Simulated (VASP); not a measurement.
Input:

```xyz
4
Lattice="3.7908 0.0000 0.0000 -1.8954 3.2829 0.0000 0.0000 0.0000 6.2138" Properties=species:S:1:pos:R:3 pbc="T T T"
Zn     0.0000     2.1886     6.2134
Zn     1.8954     1.0943     3.1065
S      0.0000     2.1886     2.3294
S      1.8954     1.0943     5.4363
```

The numbers are results of SCAN meta-GGA, VASP's PBE PAW potentials (set 64) (plane waves; VASP), not measurements. Run with 400 eV cut-off, 8×8×4 Γ-centred mesh, tetrahedra with Blöchl corrections, potentials Zn S.

The cores are frozen, which limits the accuracy of field gradients.

### Question
Give the principal components of the electric field gradient (V/Å²) and the asymmetry η at each nucleus.

### Answer

```json
[
 {"atom": "Zn1", "Vxx": "-0.7", "Vyy": "-0.7", "Vzz": "1.4", "η": "0.01"},
 {"atom": "Zn2", "Vxx": "-0.7", "Vyy": "-0.7", "Vzz": "1.4", "η": "0.01"},
 {"atom": "S3", "Vxx": "-1.1", "Vyy": "-1.1", "Vzz": "2.2", "η": "0.00"},
 {"atom": "S4", "Vxx": "-1.1", "Vyy": "-1.1", "Vzz": "2.2", "η": "0.00"}
]
```

The structure comes from a measured ZnS entry (P6_3mc) of the Crystallography Open Database, whose conditions weren't checked. It was relaxed first. Every atom lies on a threefold axis, so η is zero by symmetry; the 0.01 at Zn is numerical noise.
